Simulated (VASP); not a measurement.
# PbSe in VASP: how settings move the PBE single point, part 2 of 2

VASP 6.6.1, plane waves, PAW; reference level PBE.

### Step 5. Variant 3

Input file INCAR:

```
ENCUT = 520.000000
EDIFF = 1.00e-07
PREC = Accurate
IBRION = -1
ISIF = 2
NBANDS = 17
NSW = 0
LASPH = .TRUE.
LCHARG = .FALSE.
LWAVE = .FALSE.
LREAL = .FALSE.
ISMEAR = -4
SIGMA = 0.2
GGA = AM
ALGO = Damped
TIME = 0.1
NELM = 99
```

Input file KPOINTS:

```
KPOINTS created by Atomic Simulation Environment
0
Gamma
8 8 8
0 0 0
```

Input file POSCAR:

```
Pb Se
 1.0000000000000000
     0.0000000000000000    3.0887022205000001    3.0887022205000001
     3.1504762649000000    0.0000000000000000    3.0887022205000001
     3.1504762649000000    3.0887022205000001    0.0000000000000000
 Pb  Se
   1   1
Cartesian
  0.0000000000000000  0.0000000000000000  0.0000000000000000
  3.1504762649000000  3.0887022205000001  3.0887022205000001
```

Command:

```
mpirun -np 1 vasp_std
```

Standard output, without the iteration lines:

```text
POSCAR found type information on POSCAR PbSe
 POSCAR found :  2 types and       2 ions
 -----------------------------------------------------------------------------
|                                                                             |
|                                                                             |
|     You enforced a specific xc type in the INCAR file but a different       |
|     I HOPE YOU KNOW WHAT YOU ARE DOING!                                     |
|                                                                             |
 -----------------------------------------------------------------------------

 LDA part: xc-table for (Slater+PW92), standard interpolation
 POSCAR, INCAR and KPOINTS ok, starting setup
 FFT: planning ... GRIDC
 FFT: planning ... GRID_SOFT
 FFT: planning ... GRID
 WAVECAR not read
 entering main loop
 -----------------------------------------------------------------------------
|                                                                             |
|           W    W    AA    RRRRR   N    N  II  N    N   GGGG   !!!           |
|           W    W   A  A   R    R  NN   N  II  NN   N  G    G  !!!           |
|           W    W  A    A  R    R  N N  N  II  N N  N  G       !!!           |
|           W WW W  AAAAAA  RRRRR   N  N N  II  N  N N  G  GGG   !            |
|           WW  WW  A    A  R   R   N   NN  II  N   NN  G    G                |
|           W    W  A    A  R    R  N    N  II  N    N   GGGG   !!!           |
|                                                                             |
|     ALGO=A and IALGO=5X tend to fail with the tetrahedron method (e.g.      |
|     Bloechl's method, ISMEAR=-5, is not variational). Please switch to      |
|     IMSEAR=0-n, except for DOS calculations. For DOS calculations use       |
|     IALGO=53 after pre-converging with ISMEAR>=0.                           |
|     I HOPE YOU KNOW WHAT YOU ARE DOING!                                     |
|                                                                             |
 -----------------------------------------------------------------------------

 final diagonalization occupied
```

OSZICAR (excerpt; [...] marks lines left out):

```text
N       E                     dE             d eps       ncg     rms           ort
DAV:   1     0.234404327437E+03    0.23440E+03   -0.88999E+03  1003   0.134E+03
DAV:   2     0.599481811342E+02   -0.17446E+03   -0.16973E+03  1003   0.353E+02
DAV:   3     0.879059881280E+01   -0.51158E+02   -0.49849E+02  1003   0.211E+02
DAV:   4    -0.539113958350E+01   -0.14182E+02   -0.14033E+02  1003   0.113E+02
DAV:   5    -0.831893620217E+01   -0.29278E+01   -0.29087E+01  1003   0.423E+01
SDA:   6    -0.775514565790E+01    0.56379E+00   -0.15724E+00  1003   0.157E+01   0.000E+00
DMP:   7    -0.789844732911E+01   -0.14330E+00   -0.18748E+00  1003   0.105E+01   0.129E+01
DMP:   8    -0.805907837390E+01   -0.16063E+00   -0.14181E+00  1003   0.569E+00   0.134E+01
DMP:   9    -0.817498548444E+01   -0.11591E+00   -0.85118E-01  1003   0.281E+00   0.898E+00
DMP:  10    -0.824173184776E+01   -0.66746E-01   -0.44632E-01  1003   0.143E+00   0.478E+00
[... 23 lines left out ...]
DMP:  34    -0.832575895657E+01   -0.15536E-05   -0.11806E-05  1003   0.435E-05   0.117E-04
DMP:  35    -0.832575994005E+01   -0.98348E-06   -0.83232E-06  1003   0.344E-05   0.769E-05
DMP:  36    -0.832576066806E+01   -0.72802E-06   -0.64992E-06  1003   0.271E-05   0.598E-05
DMP:  37    -0.832576125175E+01   -0.58369E-06   -0.51049E-06  1003   0.199E-05   0.491E-05
DMP:  38    -0.832576171037E+01   -0.45862E-06   -0.38364E-06  1003   0.138E-05   0.387E-05
DMP:  39    -0.832576204987E+01   -0.33950E-06   -0.27462E-06  1003   0.921E-06   0.288E-05
DMP:  40    -0.832576228732E+01   -0.23744E-06   -0.19053E-06  1003   0.617E-06   0.203E-05
DMP:  41    -0.832576244877E+01   -0.16145E-06   -0.13261E-06  1003   0.434E-06   0.141E-05
DMP:  42    -0.832576256101E+01   -0.11225E-06   -0.95309E-07  1003   0.321E-06   0.996E-06
DMP:  43    -0.832576264327E+01   -0.82258E-07   -0.69871E-07  1003   0.233E-06   0.734E-06
   1 F= -.83257626E+01 E0= -.83257626E+01  d E =0.000000E+00
```

Parts of OUTCAR:

```text
k-points           NKPTS =     59   k-points in BZ     NKDIM =     59   number of bands    NBANDS=     17

   NELECT =      20.0000    total number of electrons

   dimension x,y,z NGX =    32 NGY =   36 NGZ =   36
   dimension x,y,z NGXF=    64 NGYF=   72 NGZF=   72

  energy-cutoff  :      520.00
  volume of cell :       60.11
      direct lattice vectors                 reciprocal lattice vectors
     0.000000000  3.088702221  3.088702221    -0.158706163  0.161880286  0.161880286
     3.150476265  0.000000000  3.088702221     0.158706163 -0.161880286  0.161880286
     3.150476265  3.088702221  0.000000000     0.158706163  0.161880286 -0.161880286

 k-points in reciprocal lattice and weights: KPOINTS created by Atomic Simulation Env
   0.00000000  0.00000000  0.00000000       0.002
   0.12500000  0.00000000  0.00000000       0.016
   0.25000000  0.00000000  0.00000000       0.016
   0.37500000 -0.00000000 -0.00000000       0.016
   0.50000000  0.00000000  0.00000000       0.008
   0.12500000  0.12500000  0.00000000       0.008
   0.25000000  0.12500000  0.00000000       0.031
   0.37500000  0.12500000 -0.00000000       0.031
[... 51 more k-points ...]

 E-fermi :   4.4413

 k-point     1 :       0.0000    0.0000    0.0000
  band No.  band energies     occupation
      1     -12.3332      2.00000
      2     -12.3332      2.00000
      3     -12.3310      2.00000
      4     -12.3265      2.00000
      5     -12.3178      2.00000
      6      -8.7897      2.00000
      7      -1.9937      2.00000
      8       2.6952      2.00000
      9       2.6952      2.00000
     10       2.8643      2.00000
     11       8.7219      0.00000
     12       9.1465      0.00000
     13       9.1465      0.00000
     14      10.9527      0.00000
     15      11.0605      0.00000
     16      11.7655      0.00000
     17      12.7152      0.00000

 k-point     2 :       0.1250    0.0000    0.0000
  band No.  band energies     occupation
      1     -12.3338      2.00000
      2     -12.3313      2.00000
      3     -12.3310      2.00000
      4     -12.3233      2.00000
      5     -12.3192      2.00000
      6      -8.6805      2.00000
      7      -2.3256      2.00000
      8       2.7426      2.00000
      9       2.8153      2.00000
     10       2.9967      2.00000
     11       7.9161      0.00000
     12       8.3513      0.00000
     13       8.5122      0.00000
     14      10.8302      0.00000
     15      11.3165      0.00000
     16      11.3768      0.00000
     17      13.5632      0.00000

[... the tables of k-points 3 to 59 left out ...]

  Total       -1.2216400     -0.5535521     -0.5535521      0.0000000      0.0000000     -0.0000000
  in kB      -32.5608364    -14.7540352    -14.7540352      0.0000000      0.0000000     -0.0000000
  external PRESSURE =     -20.6896356 kB  Pullay stress =       0.0000000 kB

 POSITION                                       TOTAL-FORCE (eV/Angst)
 -----------------------------------------------------------------------------------
      0.00000      0.00000      0.00000        -0.000000     -0.000000      0.000000
      3.15048      3.08870      3.08870         0.000000      0.000000     -0.000000
 -----------------------------------------------------------------------------------
    total drift:                                0.000000     -0.000000     -0.000000

  FREE ENERGIE OF THE ION-ELECTRON SYSTEM (eV)
  ---------------------------------------------------
  free  energy   TOTEN  =        -8.3257626433 eV

  energy  without entropy=       -8.3257626433  energy(sigma->0) =       -8.32576264
```

Wall time 1.9 min (1 MPI rank of Intel Xeon Platinum 8488C, shared host); peak memory 0.28 GiB.

Changed: ISMEAR = -4, SIGMA = 0.2, GGA = AM, ALGO = Damped, TIME = 0.1, NELM = 99. VASP runs to the end. Its total energy is on another scale than the reference's; the pressure goes from 0.0 to -2.1 GPa. The functional is now AM05, on datasets made with PBE.

### Step 6. All runs together

This closing draws on all 2 parts.

| run | changed | ending | energy change (meV/atom) | pressure (GPa) | gap on the mesh (eV; negative: overlap) | electronic steps | time | usable |
| --- | --- | --- | --- | --- | --- | --- | --- | --- |
| ref. | – | converged | 0 | 0.0 | 0.43 | 13 | 57 s | yes |
| 1 | LREAL = Auto, ISMEAR = 0, SIGMA = 0.005 | converged | -0.3 | 0.0 | 0.43 | 13 | 84 s | yes |
| 2 | NELMDL = -12, EDIFF = 0.0001 | converged | 0.0 | 0.2 | 0.43 | 17 | 60 s | yes |
| 3 | ISMEAR = -4, SIGMA = 0.2, GGA = AM, ALGO = Damped, TIME = 0.1, NELM = 99 | converged | – | -2.1 | 0.41 | 43 | 1.9 min | yes |

**Reading.** Of 3 altered inputs, 3 gave usable results. Among the usable ones with comparable energies, «LREAL = Auto, ISMEAR = 0, SIGMA = 0.005» moves the energy most, by -0.3 meV/atom.

Spin-orbit coupling is left out, though the cell holds Pb; it can move the gap.
